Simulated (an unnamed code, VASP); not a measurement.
# Two plane-wave programs on NbTe2

```
Nb Te
1.0
     3.45043    0.00000    0.00000
    -1.72522    2.98816    0.00000
     0.00000    0.00000   32.00000
Nb Te
1 2
Direct
  0.00000 0.00000 0.50000
  0.33333 0.66667 0.56071
  0.66667 0.33333 0.43929
```

Change from the starting cell: biaxial strain -0.040, atoms relaxed.

Alike in both runs: functional PBE; dispersion D3(BJ); k mesh 15 × 15 × 1; occupations gaussian, width 0.1 eV; no spin polarisation.

The unnamed code relaxed the structure, and its values are those at the end. VASP's run is a single point on that final structure, the one shown.

|  | VASP | unnamed code |
| --- | --- | --- |
| version | VASP 6.6.1 | unnamed code |
| potentials or method | VASP PAW PBE potentials, release 64 (Nb_sv, Te) | scalar-relativistic, plane waves, PAW |
| plane-wave cutoff (eV) | 520 | 420 |
| valence electrons in the cell | 25 | 45 |

```tsv
	VASP	unnamed code	unnamed code less VASP
gap on the k mesh at the Fermi level (eV)	none	none	-
rms of the force components (eV/Å)	0.005	0.000	-0.0046
work function, face that differs most (eV)	4.46	4.45	-0.006
```

A gap of «none» marks a metal or a gap that the smearing closes. The functional is the same, so the differences come from potentials, cutoffs and numerics. The two sets of potentials don't hold the same shells in valence. The unnamed code warned: «stress_scf_threshold_loose».

The runs have no spin-orbit coupling, so splittings on Te are missing.
